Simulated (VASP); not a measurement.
Data:

```
Cr
1.0
    2.78430     0.00000     0.00000
    0.00000     2.78430     0.00000
    0.00000     0.00000     2.78430
Cr
2
Direct
  0.00000   0.00000   0.00000
  0.50000   0.50000   0.50000
```

Calculation: PBEsol GGA, VASP's PBE PAW potentials (set 64) (plane waves; VASP). Numerical set-up: 520 eV cut-off, 13×13×13 Γ-centred mesh, first-order Methfessel-Paxton smearing of 0.10 eV, potentials Cr_pv.

Problem. The job: Cr (bcc, non-magnetic, no spin polarisation), 2 atoms, PBEsol, static run, 520 eV, 13×13×13 Γ-centred mesh. Roughly how much core time does it take on a busy server core?

Solution. About 40 core-seconds (one run on a shared machine, a rough figure). It had 84 irreducible k-points, 16 bands, up to 595 plane waves and 12 electronic steps.

The crystal is bcc Cr in its two-atom cubic cell, run without spin polarisation, so the antiferromagnetic order of real Cr is left out. This cell is one point of a volume scan, at 0.97 of the reference volume.
